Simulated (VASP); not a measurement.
Level of theory: LDA (Ceperley-Alder, Perdew-Zunger), VASP's LDA PAW potentials (set 64) (plane waves; VASP).

Input for VASP

INCAR:
```
ALGO = Normal
EDIFF = 1E-8
EDIFFG = -0.001
ENCUT = 400
IBRION = 1
ISIF = 2
ISMEAR = 1
LASPH = .True.
LCHARG = .False.
LREAL = .False.
LWAVE = .False.
NELM = 100
NSW = 30
PREC = Accurate
SIGMA = 0.1
SYSTEM = Al
```

### KPOINTS
```
Automatic mesh
0
Gamma
14 14 14
0 0 0
```

File POSCAR:
```
Al
1.0
  0.0000000000   1.9901423094   1.9901423094
  1.9901423094   0.0000000000   1.9901423094
  1.9901423094   1.9901423094   0.0000000000
Al
1
Direct
  0.0000000000   0.0000000000   0.0000000000
```

POTCAR, in this order: Al (LDA.64 set). Program: vasp_std.

Output of the run:

File OSZICAR:
```
       N       E                     dE             d eps       ncg     rms          rms(c)
DAV:   1    -0.253153590886E+01   -0.25315E+01   -0.72962E+02  1235   0.248E+02
DAV:   2    -0.419989237098E+01   -0.16684E+01   -0.15036E+01  1385   0.269E+01
DAV:   3    -0.421454012515E+01   -0.14648E-01   -0.14586E-01  1355   0.268E+00
DAV:   4    -0.421457492921E+01   -0.34804E-04   -0.34804E-04  1460   0.135E-01
DAV:   5    -0.421457502993E+01   -0.10072E-06   -0.10137E-06  1365   0.505E-03    0.145E+00
DAV:   6    -0.419617012838E+01    0.18405E-01   -0.24194E-03  1260   0.311E-01    0.816E-01
DAV:   7    -0.418425024770E+01    0.11920E-01   -0.60698E-03  1210   0.485E-01    0.170E-01
DAV:   8    -0.418422645279E+01    0.23795E-04   -0.31238E-05  1380   0.561E-02    0.134E-02
DAV:   9    -0.418422625699E+01    0.19581E-06   -0.20424E-07  1370   0.314E-03    0.118E-03
DAV:  10    -0.418422624920E+01    0.77865E-08   -0.27300E-09  1295   0.487E-04
   1 F= -.41842262E+01 E0= -.41843148E+01  d E =-.418423E+01
```

**OUTCAR**
```
------------------------ aborting loop because EDIFF is reached ----------------------------------------
  FORCE on cell =-STRESS in cart. coord.  units (eV):
  Direction    XX          YY          ZZ          XY          YZ          ZX
  --------------------------------------------------------------------------------------
  Total        0.0005847      0.0005847      0.0005847     -0.0000000      0.0000000     -0.0000000
  in kB        0.0594200      0.0594200      0.0594200     -0.0000000      0.0000000     -0.0000000
  external PRESSURE =       0.0594200 kB  Pullay stress =       0.0000000 kB
  volume of cell :       15.76
      direct lattice vectors                 reciprocal lattice vectors
     0.000000000  1.990142309  1.990142309    -0.251238315  0.251238315  0.251238315
     1.990142309  0.000000000  1.990142309     0.251238315 -0.251238315  0.251238315
     1.990142309  1.990142309  0.000000000     0.251238315  0.251238315 -0.251238315
 POSITION                                       TOTAL-FORCE (eV/Angst)
 -----------------------------------------------------------------------------------
      0.00000      0.00000      0.00000         0.000000      0.000000      0.000000
 -----------------------------------------------------------------------------------
    total drift:                                0.000000      0.000000     -0.000000
  FREE ENERGIE OF THE ION-ELECTRON SYSTEM (eV)
  ---------------------------------------------------
  free  energy   TOTEN  =        -4.1842262492 eV

  energy  without entropy=       -4.1844920393  energy(sigma->0) =       -4.18431485

 reached required accuracy - stopping structural energy minimisation
```
(Selected blocks of OUTCAR.)

OUTCAR:
```
 val. band max:        8.2102025074   @ k =  -0.3571   0.4286   0.2143

 cond. band min:       8.2788232860   @ k =   0.5000   0.2857   0.0000


 Fermi energy:         8.2264615939

 k-point     1 :       0.0000    0.0000    0.0000
  band No.  band energies     occupation
      1      -3.1456      2.00000
      2      21.0946      0.00000
      3      21.0946      0.00000
      4      21.0946      0.00000
      5      22.7667      0.00000

 k-point     2 :       0.0714    0.0000    0.0000
  band No.  band energies     occupation
      1      -3.0030      2.00000
      2      18.9632      0.00000
      3      20.6619      0.00000
      4      20.6619      0.00000
      5      23.4116      0.00000

 k-point     3 :       0.1429    0.0000    0.0000
  band No.  band energies     occupation
      1      -2.5762      2.00000
      2      16.0278      0.00000
      3      20.0365      0.00000
      4      20.0365      0.00000
      5      23.3364      0.00000

 k-point     4 :       0.2143    0.0000    0.0000
  band No.  band energies     occupation
      1      -1.8679      2.00000
      2      13.1599      0.00000
      3      19.5706      0.00000
      4      19.5706      0.00000
      5      23.1126      0.00000

 k-point     5 :       0.2857    0.0000    0.0000
  band No.  band energies     occupation
      1      -0.8824      2.00000
      2      10.4625      0.00000
      3      19.3197      0.00000
      4      19.3197      0.00000
      5      22.6964      0.00000

 k-point     6 :       0.3571    0.0000    0.0000
  band No.  band energies     occupation
      1       0.3742      2.00000
      2       7.9724      2.00193
      3      19.2973      0.00000
      4      19.2973      0.00000
      5      21.5595      0.00000

 k-point     7 :       0.4286    0.0000    0.0000
  band No.  band energies     occupation
      1       1.8938      2.00000
      2       5.7096      2.00000
      3      19.5082      0.00000
...
```

The crystal is Al in the fcc structure, a metal: the "val. band max" and "cond. band min" are only the mesh's levels on either side of the Fermi energy, and the space between them is no band gap. It was relaxed first, which changed the volume by -5 %. The start is the result of an earlier pass.
